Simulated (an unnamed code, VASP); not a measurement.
# Cross-check of Si5H (H-terminated Si(111)) between VASP and the unnamed code, part 2 of 2

One calculation is typed for both programs; each brings its own data sets and cutoff. How far apart do they land?  The structure shown is the end of the VASP relaxation below.

VASP 6.6.1 and the unnamed code.

So far: Starting point; VASP: relaxation, PBE.

## (3) the unnamed code: single point, PBE

Level of this step: the unnamed code beside VASP: Kohn-Sham DFT, plane waves, PBE (unnamed code).

The unnamed code runs on its default PAW (the set named soft_2) files.

The same cell, functional, mesh and smearing now go to the unnamed code, which takes its cutoff from its data sets.

input.yaml

```yaml
crystal:
  lattice:
    - [3.86694683, 0.0, 0.0]
    - [1.93347342, 3.34887419, 0.0]
    - [0.0, 0.0, 32.35873268]
  atoms:
    - { symbol: Si, position: [0.33333333, 0.33333333, 0.29333126] }
    - { symbol: Si, position: [0.66666667, 0.66666667, 0.3169535] }
    - { symbol: Si, position: [0.66666667, 0.66666667, 0.39014432] }
    - { symbol: Si, position: [0.0, 0.0, 0.41461915] }
    - { symbol: Si, position: [0.0, 0.0, 0.48779678] }
    - { symbol: Si, position: [0.33333333, 0.33333333, 0.51220322] }
    - { symbol: Si, position: [0.33333333, 0.33333333, 0.58538085] }
    - { symbol: Si, position: [0.66666667, 0.66666667, 0.60985568] }
    - { symbol: Si, position: [0.66666667, 0.66666667, 0.6830465] }
    - { symbol: Si, position: [0.0, 0.0, 0.70666874] }
    - { symbol: H, position: [0.33333333, 0.33333333, 0.24675175] }
    - { symbol: H, position: [0.0, 0.0, 0.75324825] }
hamiltonian:
  xc: pbe
  pseudopotentials: { kind: paw }
kpoints:
  mp_grid: { grid: [9, 9, 1] }
scf:
  occupations: { method: gaussian, width: 0.03 }
  n_extra_bands: 7
efield:
  axis: 3
  dipole_correction: true
  ramp_width: 0.04
output:
  forces: true
  eigenvalues: true
```

Started as:

```sh
dft run input.yaml --threads 4 --pin off --max-ram 9216MiB --backend cpu --events-out ev --progress --plain --runs-dir out
```

Numbers of over 12 decimals in the logs are rounded to 6 here.

Log:

```text
scf.n_extra_bands = 7 over 21 filled bands (N_el = 42.0): the run solves 28 bands
Engine: dft, aarch64-unknown-linux-gnu
Pseudopotentials: kind: paw
Pseudopotential: Si, paw, valence charge 4, recommended cutoff 420 eV (normal), Si.paw
Pseudopotential: H, paw, valence charge 1, recommended cutoff 420 eV (normal), H.paw
Functional definition: PBE
  parameter kappa = 0.804
  parameter beta = 0.066725
  exchange = pbe_x(kappa = kappa, mu = beta*pi^2/3)
  correlation = pbe_c(beta = beta)
Crystal: 12 atoms, lattice volume = 419.043 Å³
Basis set: ecut = 420 eV, 8269 PW (Γ), exchange–correlation on 54×54×450 points (8 copies of the dense FFT grid, shifted against one another)
Bands: 28, of which v1, the nominal top of the filled ones, is band 21 counted from 1 (20 counted from 0)
Symmetry: 6 space group operations
k-points: 12 of 81 (time reversal used)
Non-local potential: Si, projectors of the file, l = 0: 2, l = 1: 2, l = 2: 2
Non-local potential: H, projectors of the file, l = 0: 2, l = 1: 1
PAW form: soft (Blöchl's): semilocal exchange-correlation on the pseudo side does not see the compensation charge
PAW one-centre angular grid: Si, 110 points (default); XC on 64 Gauss nodes
PAW one-centre angular grid: H, 110 points (default); XC on 64 Gauss nodes
Initial density: superposition of atomic densities (neutral atoms: chi_scale 0, normalization atom), corrected by the library's trained network
Initial wavefunctions: pseudopotential atomic-orbital guess
Functional: x = pbe(κ = 0.804, μ = 0.219515), c = pbe(β = 0.066725)
SCF iter   1: F=—  HF=-6389.688535 eV  |F-HF|=—  |Δ(HF+E_count)|=         —  Δρ=1.81e-3  dr2=1.63e-1  ethr=1.77e-3  p=0.000 e·Å  D=2.22e-14 V/Å  ΔV_dip=-0.00 eV  dr2_dipole=9.41e-7  V_vac-E_F(+/−)=3.85/3.85 eV  ⟨swp⟩=10.8  Hψ=2348  notcnv=0
efield: sawtooth ramp at fractional position 0.9800 (placed from the atoms, in the widest stretch of the axis that holds none; the zero of the levels goes with the place), width 0.0400; the density the first Hamiltonian is built on has a dipole p = 0.000 e·Å; the dipole correction subtracts the counter field D = 2.22e-14 V/Å, which shifts the + side's vacuum level by -0.00 eV against the − side's; the planar-averaged density in the ramp window peaks in size at 2.1e-6 e/Å³
preconditioner: auto → Resta (q_TF=auto, 1.859 Å⁻¹)  ε∞=3.5  [insulator: Δε(μ)=0.914 eV  Ē_g=7.488 eV  σ=0.030 eV  W_gap=1.00  n_scr=18 (ndim 8)  ℏωp=11.8 eV  f_vac=0.446  D(μ)=0.00/eV (n_scr^D=0)  ε∞_Penn≈3.5  vacuum switching on, ρ_ref=4.1e-3 e/Å³]
SCF iter   2: F=—  HF=-6389.669825 eV  |F-HF|=—  |Δ(HF+E_count)|=   1.87e-2  Δρ=7.41e-4  dr2=1.57e-2  ethr=3.87e-4  p=-0.000 e·Å  D=-1.27e-4 V/Å  ΔV_dip=0.00 eV  dr2_dipole=2.85e-6  V_vac-E_F(+/−)=4.30/4.30 eV  ⟨swp⟩=3.2  Hψ=555  notcnv=0  defer=23
SCF iter   3: F=—  HF=-6389.668680 eV  |F-HF|=—  |Δ(HF+E_count)|=   1.15e-3  Δρ=3.66e-4  dr2=9.48e-4  ethr=3.75e-5  p=0.000 e·Å  D=4.35e-5 V/Å  ΔV_dip=-0.00 eV  dr2_dipole=2.46e-7  V_vac-E_F(+/−)=4.23/4.23 eV  ⟨swp⟩=2.6  Hψ=459  notcnv=0  defer=23
SCF iter   4: F=—  HF=-6389.668986 eV  |F-HF|=—  |Δ(HF+E_count)|=   3.06e-4  Δρ=1.44e-4  dr2=1.78e-4  ethr=2.26e-6  p=-0.000 e·Å  D=-7.69e-5 V/Å  ΔV_dip=0.00 eV  dr2_dipole=9.90e-7  V_vac-E_F(+/−)=4.27/4.26 eV  ⟨swp⟩=2.4  Hψ=517  notcnv=0  defer=23
SCF iter   5: F=—  HF=-6389.669065 eV  |F-HF|=—  |Δ(HF+E_count)|=   7.86e-5  Δρ=3.20e-5  dr2=1.44e-5  ethr=4.23e-7  p=0.000 e·Å  D=1.70e-4 V/Å  ΔV_dip=-0.01 eV  dr2_dipole=4.86e-6  V_vac-E_F(+/−)=4.28/4.29 eV  ⟨swp⟩=2.1  Hψ=492  notcnv=0  defer=23
SCF iter   6: F=—  HF=-6389.668956 eV  |F-HF|=—  |Δ(HF+E_count)|=   1.09e-4  Δρ=1.93e-5  dr2=1.82e-5  ethr=3.43e-8  p=-0.001 e·Å  D=-2.68e-4 V/Å  ΔV_dip=0.01 eV  dr2_dipole=1.16e-5  V_vac-E_F(+/−)=4.29/4.28 eV  ⟨swp⟩=2.5  Hψ=538  notcnv=0  defer=23
SCF iter   7: F=—  HF=-6389.668954 eV  |F-HF|=—  |Δ(HF+E_count)|=   1.79e-6  Δρ=5.05e-6  dr2=2.24e-7  ethr=3.43e-8  p=0.000 e·Å  D=1.13e-5 V/Å  ΔV_dip=-0.00 eV  dr2_dipole=1.73e-8  V_vac-E_F(+/−)=4.29/4.29 eV  ⟨swp⟩=1.8  Hψ=358  notcnv=0  defer=23
SCF iter   8: F=-6389.668954 eV  HF=-6389.668954 eV  |F-HF|=9.40e-10  |Δ(HF+E_count)|=   3.40e-8  Δρ=1.16e-6  dr2=1.22e-8  ethr=2.38e-10  p=-0.000 e·Å  D=-3.85e-8 V/Å  ΔV_dip=0.00 eV  dr2_dipole=9.46e-11  V_vac-E_F(+/−)=4.29/4.29 eV  ⟨swp⟩=15.5  Hψ=1888  notcnv=0
SCF 1 converged in 8 iterations: F = -6389.668954 eV  dr2 = 1.22e-8
  greatest PAW one-centre occupation: 0.633 electrons in one spin orbital (limit 2), on the Si atom at site 4 (counted from 0), in its partial waves of l = 0
SCF converged after 8 iterations
Free energy (F): -6389.668954 eV
Harris-Foulkes:  -6389.668954 eV  (|F-HF|=9.40e-10)
Internal energy: -6389.668954 eV  (E = F + TS)
E sigma→0 (E₀):  -6389.668954 eV
Fermi energy:    1.003492 eV
Dipole field:    D = -0.000009 V/Å  (p = -0.000021 e·Å, saw-weighted, corrected)
Work function:   Φ+ = 4.2907 eV   Φ− = 4.2902 eV
Levels:          The Fermi level and band energies are counted from a zero that moves with the ramp; work functions are not
--- Per-component energies (eV) ---
  E_band       = -183.524853
  E_kinetic    = 427.361256
  E_local      = -16374.001329  (includes V_loc(G=0)·N_el)
  E_nonlocal   = 262.000038
  E_hartree    = 8007.612184
  E_xc         = -567.912888
  E_vxc        = -487.963083  (∫ρ·V_xc dr)
  E_paw        = -5128.951238  (= ΣΔE_a)
  E_vpaw       = -26.140730  (= ΣTr[D̂ρ^β])
  E_aug_tail   = -0.002388  (compensation charges beyond the density's cutoff)
  E_efield     = 0.000000  (sawtooth field / dipole correction)
  E_vefield    = 0.000000  (∫n·V_field dr)
  E_ewald      = 6984.225411
  E_smearing   = -0.000000  (= −TS)
  E_closure    = -0.000000  (closes the sum)
  Σ components = -6389.668954   (vs F -6389.668954, Δ=0.00e0)
--- Forces (eV/Å), atoms counted from 1 ---
  atom   1  Si    -0.00000000     0.00000000    -0.01273770
  atom   2  Si     0.00000000     0.00000000     0.00461277
  atom   3  Si    -0.00000000     0.00000000    -0.01376564
  atom   4  Si     0.00000000     0.00000000    -0.01126012
  atom   5  Si    -0.00000000    -0.00000000    -0.00186351
  atom   6  Si     0.00000000     0.00000000     0.00187956
  atom   7  Si    -0.00000000     0.00000000     0.01126095
  atom   8  Si     0.00000000     0.00000000     0.01379403
  atom   9  Si    -0.00000000     0.00000000    -0.00462695
  atom  10  Si     0.00000000     0.00000000     0.01272888
  atom  11  H      0.00000000     0.00000000     0.03750561
  atom  12  H     -0.00000000     0.00000000    -0.03750332
  max |Σ_I F_I| component: 2.46e-5 eV/Å
--- Band table (eV; the first three rows and the last of 12) ---
  k-point 0: bands = [... 17 lower, 0.2860, 0.2860, 0.5458, 0.5458, 2.1595, 2.3237, 2.5806, 2.9108, ... 3 higher]
  k-point 1: bands = [... 17 lower, -0.2769, -0.0764, 0.0869, 0.3760, 2.8176, 2.8488, 2.9394, 3.1659, ... 3 higher]
  k-point 2: bands = [... 17 lower, -0.7692, -0.3610, -0.3605, -0.0345, 2.1111, 2.3732, 2.6912, 2.9629, ... 3 higher]
  k-point 11: bands = [... 17 lower, -1.9075, -1.6920, -1.6920, -1.5765, 2.6243, 2.6243, 2.7237, 3.6658, ... 3 higher]
```

The job ended after 5.5 s (4 threads of Arm Neoverse V1, shared host; peak memory 0.67 GiB; 21 s of CPU time).

## (4) Side by side

Known differences besides the PAW data sets themselves: the cutoff is 420 eV in the unnamed code and 320 eV in VASP (PREC = Normal); VASP leaves aspherical gradient terms in its spheres out (LASPH is not set), the unnamed code keeps them. Total energies have different zeros and are not compared.

The two programs side by side:

```tsv
quantity	unnamed code	VASP	difference
gap on the k mesh (eV)	0.916	0.921	-0.004
```

At this near-relaxed geometry the largest component of a force difference is 13 meV/Å.

## (5) VASP: band structure, PBE

The same path points are solved in both programs, so levels can be compared one by one.

INCAR

```
SYSTEM = Si5H
PREC = Normal
ENCUT = 320
EDIFF = 1E-06
NELM = 120
ISMEAR = 0
SIGMA = 0.03
LREAL = .FALSE.
ALGO = Fast
GGA = PE
NBANDS = 33
LORBIT = 11
LWAVE = .FALSE.
LCHARG = .TRUE.
KPAR = 4
IDIPOL = 3
LDIPOL = .TRUE.
DIPOL = 0.5 0.5 0.5
LVHAR = .TRUE.
LVACPOTAV = .TRUE.
NEDOS = 1500
```

POSCAR

```
Si5H
1.0
    3.8669468306      0.0000000000      0.0000000000
    1.9334734153      3.3488741904      0.0000000000
    0.0000000000      0.0000000000     32.3587326797
Si H
10 2
Direct
    0.3333333300      0.3333333300      0.2933312560
    0.6666666700      0.6666666700      0.3169535027
    0.6666666700      0.6666666700      0.3901443248
    0.0000000000      0.0000000000      0.4146191463
    0.0000000000      0.0000000000      0.4877967762
    0.3333333300      0.3333333300      0.5122032238
    0.3333333300      0.3333333300      0.5853808537
    0.6666666700      0.6666666700      0.6098556752
    0.6666666700      0.6666666700      0.6830464973
    0.0000000000      0.0000000000      0.7066687440
    0.3333333300      0.3333333300      0.2467517525
    0.0000000000      0.0000000000      0.7532482475
```

KPOINTS

```
Automatic mesh
0
Gamma
9 9 1
0 0 0
```

KPOINTS_OPT

```
Line mode
14
Line-mode
Reciprocal
  0.00000000   0.00000000   0.00000000 GAMMA
  0.00000000  -0.50000000   0.00000000 M

  0.00000000  -0.50000000   0.00000000 M
  0.33333333  -0.33333333   0.00000000 K

  0.33333333  -0.33333333   0.00000000 K
  0.00000000   0.00000000   0.00000000 GAMMA
```

Potentials, in the order of the species: Si and H (PBE family, release 64).

Started as:

```sh
mpirun -np 4 vasp_std
```

Log:

```text
[... set-up lines as in an earlier step ...]
 entering main loop
       N       E                     dE             d eps       ncg     rms          rms(c)
DAV:   1     0.124245221737E+03    0.12425E+03   -0.11121E+04   792   0.656E+02
DAV:   2    -0.498969701061E+02   -0.17414E+03   -0.16708E+03  1067   0.146E+02
DAV:   3    -0.618184798037E+02   -0.11922E+02   -0.11740E+02   957   0.385E+01
DAV:   4    -0.622328618976E+02   -0.41438E+00   -0.41335E+00  1231   0.855E+00
[...]
RMM:  23    -0.608022310828E+02   -0.41201E-05   -0.11791E-07   474   0.114E-03    0.342E-04
RMM:  24    -0.608022326786E+02   -0.15958E-05   -0.54070E-08   394   0.957E-04    0.490E-04
RMM:  25    -0.608022336082E+02   -0.92968E-06   -0.42741E-08   382   0.922E-04
 -----------------------------------------------------------------------------
|                                                                             |
|           W    W    AA    RRRRR   N    N  II  N    N   GGGG   !!!           |
|           W    W   A  A   R    R  NN   N  II  NN   N  G    G  !!!           |
[...]
-----------------------------------------------------------------------------

   1 F= -.60802234E+02 E0= -.60802234E+02  d E =-.155363E-11
 Start KPOINTS_OPT (optional k-point list driver)
k-point batch [1-12\42]
       N       E                     dE             ncg
DAV:   1     0.666520056802E+02   -0.40949E+04      800
DAV:   2    -0.193729852212E+04   -0.20040E+04     1107
DAV:   3    -0.209478178611E+04   -0.15748E+03      983
DAV:   4    -0.210012102829E+04   -0.53392E+01     1247
[...]
DAV:   8    -0.210021376127E+04   -0.14303E-04     1143
DAV:   9    -0.210021376242E+04   -0.11453E-05      816
DAV:  10    -0.210021376256E+04   -0.14556E-06      679
[...]
k-point batch [37-42\42]
       N       E                     dE             ncg
DAV:   1     0.488452353632E+04   -0.47754E+03      396
DAV:   2     0.383958315671E+04   -0.10449E+04      563
DAV:   3     0.374985106296E+04   -0.89732E+02      503
DAV:   4     0.374634876009E+04   -0.35023E+01      664
DAV:   5     0.374628702596E+04   -0.61734E-01      608
DAV:   6     0.374628377705E+04   -0.32489E-02      688
DAV:   7     0.374628369550E+04   -0.81553E-04      591
DAV:   8     0.374628368897E+04   -0.65292E-05      608
DAV:   9     0.374628368839E+04   -0.58265E-06      512
```

From OUTCAR (step 5):

```text
  Total       -0.2304673     -0.2304673     -0.7196703      0.0000000      0.0000000      0.0000000
  in kB       -0.8811733     -0.8811733     -2.7516019      0.0000000      0.0000000      0.0000000
  external PRESSURE =      -1.5046495 kB  Pullay stress =       0.0000000 kB

 POSITION                                       TOTAL-FORCE (eV/Angst)
 -----------------------------------------------------------------------------------
      1.93347      1.11629      9.49183        -0.000000      0.000000     -0.001666
      3.86695      2.23258     10.25621         0.000000      0.000000      0.008151
      3.86695      2.23258     12.62458         0.000000     -0.000000     -0.014021
      0.00000      0.00000     13.41655         0.000000      0.000000     -0.011431
      0.00000      0.00000     15.78449         0.000000      0.000000     -0.002082
      1.93347      1.11629     16.57425        -0.000000     -0.000000      0.002082
      1.93347      1.11629     18.94218        -0.000000     -0.000000      0.011431
      3.86695      2.23258     19.73416        -0.000000      0.000000      0.014021
      3.86695      2.23258     22.10252        -0.000000     -0.000000     -0.008151
      0.00000      0.00000     22.86690         0.000000     -0.000000      0.001666
      1.93347      1.11629      7.98457         0.000000     -0.000000      0.027229
      0.00000      0.00000     24.37416        -0.000000     -0.000000     -0.027229
 -----------------------------------------------------------------------------------
    total drift:                                0.000000      0.000000      0.000005

  FREE ENERGIE OF THE ION-ELECTRON SYSTEM (eV)
  ---------------------------------------------------
  free  energy   TOTEN  =       -60.8022336082 eV

  energy  without entropy=      -60.8022336082  energy(sigma->0) =      -60.80223361

[... 2 parts as in an earlier step ...]

[... 1 further part left out ...]
[key lines of the parts left out:]
E-fermi :   0.4757
```

## (6) the unnamed code: band structure, PBE

The same cell, functional, mesh and smearing now go to the unnamed code, which takes its cutoff from its data sets.

input.yaml

```yaml
crystal:
  lattice:
    - [3.8669468306, 0.0, 0.0]
    - [1.9334734153, 3.3488741904, 0.0]
    - [0.0, 0.0, 32.3587326797]
  atoms:
    - { symbol: Si, position: [0.33333333, 0.33333333, 0.293331256] }
    - { symbol: Si, position: [0.66666667, 0.66666667, 0.3169535027] }
    - { symbol: Si, position: [0.66666667, 0.66666667, 0.3901443248] }
    - { symbol: Si, position: [0.0, 0.0, 0.4146191463] }
    - { symbol: Si, position: [0.0, 0.0, 0.4877967762] }
    - { symbol: Si, position: [0.33333333, 0.33333333, 0.5122032238] }
    - { symbol: Si, position: [0.33333333, 0.33333333, 0.5853808537] }
    - { symbol: Si, position: [0.66666667, 0.66666667, 0.6098556752] }
    - { symbol: Si, position: [0.66666667, 0.66666667, 0.6830464973] }
    - { symbol: Si, position: [0.0, 0.0, 0.706668744] }
    - { symbol: H, position: [0.33333333, 0.33333333, 0.2467517525] }
    - { symbol: H, position: [0.0, 0.0, 0.7532482475] }
hamiltonian:
  xc: pbe
  pseudopotentials: { kind: paw }
kpoints:
  mp_grid: { grid: [9, 9, 1] }
  band_path:
    path:
      - [0.0, 0.0, 0.0]
      - [0.0, -0.03846, 0.0]
      - [0.0, -0.07692, 0.0]
      - [0.0, -0.15385, 0.0]
      - [0.0, -0.19231, 0.0]
      - [0.0, -0.26923, 0.0]
      - [0.0, -0.30769, 0.0]
      - [0.0, -0.34615, 0.0]
      - [0.0, -0.42308, 0.0]
      - [0.0, -0.46154, 0.0]
      - [0.0, -0.5, 0.0]
      - [0.02564, -0.48718, 0.0]
      - [0.05128, -0.47436, 0.0]
      - [0.10256, -0.44872, 0.0]
      - [0.12821, -0.4359, 0.0]
      - [0.17949, -0.41026, 0.0]
      - [0.20513, -0.39744, 0.0]
      - [0.25641, -0.37179, 0.0]
      - [0.28205, -0.35897, 0.0]
      - [0.30769, -0.34615, 0.0]
      - [0.33333, -0.33333, 0.0]
      - [0.30769, -0.30769, 0.0]
      - [0.25641, -0.25641, 0.0]
      - [0.23077, -0.23077, 0.0]
      - [0.20513, -0.20513, 0.0]
      - [0.15385, -0.15385, 0.0]
      - [0.12821, -0.12821, 0.0]
      - [0.07692, -0.07692, 0.0]
      - [0.05128, -0.05128, 0.0]
      - [0.0, 0.0, 0.0]
    npoints: 1
scf:
  occupations: { method: gaussian, width: 0.03 }
  n_extra_bands: 12
efield:
  axis: 3
  dipole_correction: true
  ramp_width: 0.04
output:
  forces: true
  eigenvalues: true
  write_density: true
  write_potential: true
  elf: true
  volumetric_format: npy
```

Started as:

```sh
dft run input.yaml --threads 4 --pin off --max-ram 9216MiB --backend cpu --events-out ev --progress --plain --runs-dir out
```

Log:

```text
[...]
Crystal: 12 atoms, lattice volume = 419.043 Å³
Basis set: ecut = 420 eV, 8269 PW (Γ), exchange–correlation on 54×54×450 points (8 copies of the dense FFT grid, shifted against one another)
Bands: 33, of which v1, the nominal top of the filled ones, is band 21 counted from 1 (20 counted from 0)
Symmetry: 6 space group operations
[...]
k-point 0: bands = [... 17 lower, 0.2860, 0.2860, 0.5458, 0.5458, 2.1595, 2.3237, 2.5806, 2.9108, ... 8 higher]
  k-point 1: bands = [... 17 lower, -0.2769, -0.0764, 0.0869, 0.3760, 2.8176, 2.8488, 2.9394, 3.1658, ... 8 higher]
  k-point 2: bands = [... 17 lower, -0.7693, -0.3610, -0.3605, -0.0345, 2.1111, 2.3732, 2.6912, 2.9629, ... 8 higher]
  k-point 11: bands = [... 17 lower, -1.9075, -1.6920, -1.6920, -1.5765, 2.6243, 2.6243, 2.7237, 3.6658, ... 8 higher]
[key lines of the parts left out:]
SCF converged after 8 iterations
Free energy (F): -6389.668954 eV
Fermi energy:    1.003487 eV
Dipole field:    D = -0.000007 V/Å  (p = -0.000015 e·Å, saw-weighted, corrected)
Work function:   Φ+ = 4.2907 eV   Φ− = 4.2903 eV
```

Elapsed: 13 s, on 4 threads; peak memory 0.83 GiB; 51 s of CPU time.

## (7) Side by side

The two programs side by side:

```tsv
quantity	unnamed code	VASP	difference
gap over the path points (eV)	0.917	0.921	-0.004
```

Levels at points of the path, from each program's valence-band top (eV; 4 filled, then empty):

```tsv
k (reciprocal lattice)	unnamed code	VASP
0.000 0.000 0.000	-0.26 -0.26 0.00 0.00 1.61 1.78 2.04	-0.26 -0.26 0.00 0.00 1.62 1.78 2.04
0.000 -0.038 0.000	-0.38 -0.28 -0.14 -0.02 1.76 1.92 2.17	-0.38 -0.28 -0.14 -0.02 1.76 1.92 2.17
0.000 -0.077 0.000	-0.55 -0.49 -0.36 -0.08 2.07 2.22 2.43	-0.55 -0.49 -0.36 -0.08 2.08 2.23 2.43
0.000 -0.154 0.000	-1.00 -0.71 -0.62 -0.31 2.01 2.20 2.37	-1.00 -0.71 -0.62 -0.31 2.01 2.20 2.37
0.000 -0.192 0.000	-1.18 -0.81 -0.78 -0.46 1.75 1.99 2.25	-1.18 -0.81 -0.78 -0.46 1.76 1.99 2.25
0.000 -0.269 0.000	-1.51 -1.09 -1.06 -0.76 1.31 1.60 2.00	-1.51 -1.09 -1.06 -0.76 1.31 1.61 2.00
0.000 -0.308 0.000	-1.66 -1.23 -1.19 -0.89 1.14 1.45 1.90	-1.66 -1.23 -1.19 -0.89 1.15 1.46 1.90
0.000 -0.346 0.000	-1.78 -1.35 -1.30 -1.01 1.02 1.34 1.81	-1.78 -1.35 -1.30 -1.00 1.03 1.35 1.82
0.000 -0.423 0.000	-1.95 -1.51 -1.46 -1.16 0.92 1.23 1.56	-1.94 -1.51 -1.46 -1.16 0.92 1.23 1.57
0.000 -0.462 0.000	-1.99 -1.55 -1.50 -1.20 0.92 1.21 1.39	-1.99 -1.55 -1.50 -1.20 0.93 1.21 1.39
```

At this near-relaxed geometry the largest component of a force difference is 11 meV/Å. Among the levels compared (up to four filled and three empty ones at each point), filled levels agree within 3 meV and empty ones within 6 meV.

## (8) Results

- difference in gap on the k mesh (single point, PBE): -0.0042 eV
- difference in gap over the path points (band structure, PBE): -0.0044 eV

What this shows: The difference in gap over the path points is -0.0044 eV (band structure, PBE), within the 0.08 eV picked in this series as the mark of a large difference. Differences of this kind measure data sets and numerical settings, not the functional's error against experiment.

[Lines on the potential files, build, host, timing and source positions are cut from VASP's logs without a mark.]

[Logs are printed without paths, hosts, clocks, repeated set-up lines and the standing remarks that a program may print on its own settings, such as how far it seeks lower states.]

[Hosts, paths, dates, database ids (printed as entryN), source tags and the programs' standing remarks are cut or masked in the printed files.]
